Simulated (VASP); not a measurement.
OSZICAR of a VASP run on Bi:

**OSZICAR**
```
       N       E                     dE             d eps       ncg     rms           ort
SDA:   1    -0.139930140007E+01   -0.13993E+01    0.00000E+00    13   0.857E-02   0.000E+00
CGA:   2    -0.140123275151E+01   -0.19314E-02   -0.19297E-02    13   0.311E-02   0.642E-04
CGA:   3    -0.140173741325E+01   -0.50466E-03   -0.50392E-03    13   0.780E-03  -0.198E-04
CGA:   4    -0.140197562876E+01   -0.23822E-03   -0.23739E-03    13   0.380E-03   0.759E-05
CGA:   5    -0.140209694987E+01   -0.12132E-03   -0.12027E-03    13   0.175E-03   0.101E-04
CGA:   6    -0.140215173556E+01   -0.54786E-04   -0.54565E-04    13   0.584E-04   0.264E-05
CGA:   7    -0.140216785217E+01   -0.16117E-04   -0.15986E-04    13   0.156E-04   0.315E-05
CGA:   8    -0.140217276936E+01   -0.49172E-05   -0.49340E-05    13   0.529E-05  -0.242E-06
CGA:   9    -0.140217424564E+01   -0.14763E-05   -0.14499E-05    13   0.152E-05   0.683E-06
CGA:  10    -0.140217482803E+01   -0.58239E-06   -0.57235E-06    13   0.506E-06   0.115E-06
   1 F= -.14021748E+01 E0= -.14021748E+01  d E =-.125690E-13  mag=     3.0000
```

**Question.** Which electronic solver shows in the log?

**Answer.** It is steepest descent (the opening step of the all-band solvers) and then all-band conjugate gradients (ALGO = All or Conjugate). The INCAR had ALGO = All.

**Question.** How was spin treated?

**Answer.** Collinear spin (ISPIN = 2): the summary line carries one mag value, 3.00 μB in the cell.

**Question.** Can the final energy be trusted as converged?

**Answer.** The run converged. It stopped with EDIFF = 1E-6, NELM = 200 (PBEsol GGA, plane waves, VASP's PBE PAW potentials (set 64)). The three 6p electrons have parallel spins, as Hund's rule asks of the ground state. Spin–orbit coupling, which is strong in Bi, is left out.

The cell is a free atom in a box. The total moment is imposed (NUPDOWN = 3), at the value that Hund's rule gives for 6p³.
